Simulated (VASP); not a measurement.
Calculation: PBE GGA, VASP's PBE PAW potentials (set 64) (plane waves; VASP).

A VASP calculation is set up with these files.

**KPOINTS**
```
K-points
0
G
  1 1 1
```

**POSCAR**
```
Zn27Se27
1.0
  0.0000000000   8.6099050440   8.6099050440
  8.6099050440   0.0000000000   8.6099050440
  8.6099050440   8.6099050440   0.0000000000
Zn Se
27 27
direct
  0.0000000000   0.0000000000   0.0000000000
  0.0000000000   0.0000000000   0.3333330000
  1.0000000000   1.0000000000   0.6666670000
  0.0000000000   0.3333330000   0.0000000000
  0.0000000000   0.3333330000   0.3333330000
  1.0000000000   0.3333330000   0.6666670000
  0.0000000000   0.6666670000   0.0000000000
  0.0000000000   0.6666670000   0.3333330000
  1.0000000000   0.6666670000   0.6666670000
  0.3333330000   0.0000000000   0.0000000000
  0.3333330000   0.0000000000   0.3333330000
  0.3333330000   1.0000000000   0.6666670000
  0.3333330000   0.3333330000   0.0000000000
  0.3333330000   0.3333330000   0.3333330000
  0.3333330000   0.3333330000   0.6666670000
  0.3333330000   0.6666670000   0.0000000000
  0.3333330000   0.6666670000   0.3333330000
  0.3333330000   0.6666670000   0.6666670000
  0.6666670000   0.0000000000   0.0000000000
  0.6666670000   0.0000000000   0.3333330000
  0.6666670000   1.0000000000   0.6666670000
  0.6666670000   0.3333330000   0.0000000000
  0.6666670000   0.3333330000   0.3333330000
  0.6666670000   0.3333330000   0.6666670000
  0.6666670000   0.6666670000   0.0000000000
  0.6666670000   0.6666670000   0.3333330000
  0.6666670000   0.6666670000   0.6666670000
  0.2500000000   0.2500000000   0.2500000000
  0.2500000000   0.2500000000   0.5833330000
  0.2500000000   0.2500000000   0.9166670000
  0.2500000000   0.5833330000   0.2500000000
  0.2500000000   0.5833330000   0.5833330000
  0.2500000000   0.5833330000   0.9166670000
  0.2500000000   0.9166670000   0.2500000000
  0.2500000000   0.9166670000   0.5833330000
  0.2500000000   0.9166670000   0.9166670000
  0.5833330000   0.2500000000   0.2500000000
  0.5833330000   0.2500000000   0.5833330000
  0.5833330000   0.2500000000   0.9166670000
  0.5833330000   0.5833330000   0.2500000000
  0.5833330000   0.5833330000   0.5833330000
  0.5833330000   0.5833330000   0.9166670000
  0.5833330000   0.9166670000   0.2500000000
  0.5833330000   0.9166670000   0.5833330000
  0.5833330000   0.9166670000   0.9166670000
  0.9166670000   0.2500000000   0.2500000000
  0.9166670000   0.2500000000   0.5833330000
  0.9166670000   0.2500000000   0.9166670000
  0.9166670000   0.5833330000   0.2500000000
  0.9166670000   0.5833330000   0.5833330000
  0.9166670000   0.5833330000   0.9166670000
  0.9166670000   0.9166670000   0.2500000000
  0.9166670000   0.9166670000   0.5833330000
  0.9166670000   0.9166670000   0.9166670000
```

INCAR:
```
SYSTEM=Zn27Se27
PREC=Normal; ENCUT=400; LREAL=Auto
LASPH=.TRUE.; SYMPREC=1E-4
EDIFF=1E-5; NELM=100; NELMIN=4
ALGO=Fast; LMAXMIX=4
ISMEAR=0; SIGMA=0.05
GGA=PE
IBRION=2; NSW=20; ISIF=2
EDIFFG=-0.03
LWAVE=.TRUE.; LCHARG=.FALSE.
```

POTCAR, in this order: Zn Se (PBE.64 set). Program: vasp_gam.

The supercell is sampled at Γ alone, which is coarse: total energies, pressure and levels can be off, energies of defects by several tenths of an eV.

### Question
What does the run give for the energy per atom (σ→0), pressure?

### Answer

The energy per atom (σ→0) is -2.883 eV/atom. The pressure is 11.2 kbar.

OSZICAR:
```
...
RMM:   9    -0.155703250868E+03    0.39361E-01   -0.63640E-01   584   0.219E+00    0.193E+00
RMM:  10    -0.155680937164E+03    0.22314E-01   -0.13653E-01   584   0.112E+00    0.317E-01
RMM:  11    -0.155684967876E+03   -0.40307E-02   -0.25109E-02   591   0.336E-01    0.519E-01
RMM:  12    -0.155683816283E+03    0.11516E-02   -0.12035E-02   584   0.317E-01    0.500E-02
RMM:  13    -0.155683844993E+03   -0.28710E-04   -0.90138E-04   600   0.620E-02    0.315E-02
RMM:  14    -0.155683854379E+03   -0.93864E-05   -0.18196E-04   610   0.322E-02    0.142E-02
RMM:  15    -0.155683855951E+03   -0.15716E-05   -0.71416E-05   557   0.214E-02
   1 F= -.15568386E+03 E0= -.15568386E+03  d E =-.155684E+03
```

The cell is a supercell of zinc-blende ZnSe, without defects, run at fixed volume.
